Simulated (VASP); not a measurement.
Given:

```
CELL_PARAMETERS angstrom
      0.00000     3.23850     3.23850
      3.23850     0.00000     3.23850
      3.23850     3.23850     0.00000
ATOMIC_POSITIONS crystal
  Mg 0.25000 0.25000 0.25000
  Mg 0.75000 0.75000 0.75000
  Si 0.00000 0.00000 0.00000
```

Level of theory: PBE GGA, VASP's PBE PAW potentials (set 64) (plane waves; VASP). Run with 400 eV cut-off, 3×3×3 Monkhorst-Pack mesh, Gaussian smearing of 0.050 eV, potentials Mg Si.

### Question
Give the stress tensor in GPa (positive for a compressed cell).

### Answer

```
-2.68   0.00   0.00
 0.00  -2.68   0.00
 0.00   0.00  -2.68
```
The pressure is its mean diagonal, -2.68 GPa.

The compound is Mg2Si in the antifluorite structure. The cell was not relaxed at this level. The k-mesh is coarse (spacing up to 0.56 per Å, 2π included), so the numbers may not be converged in it. The run is one of a series of settings (KPOINTS 3×3×3 Monkhorst-Pack mesh against the base run), some of them coarse on purpose.
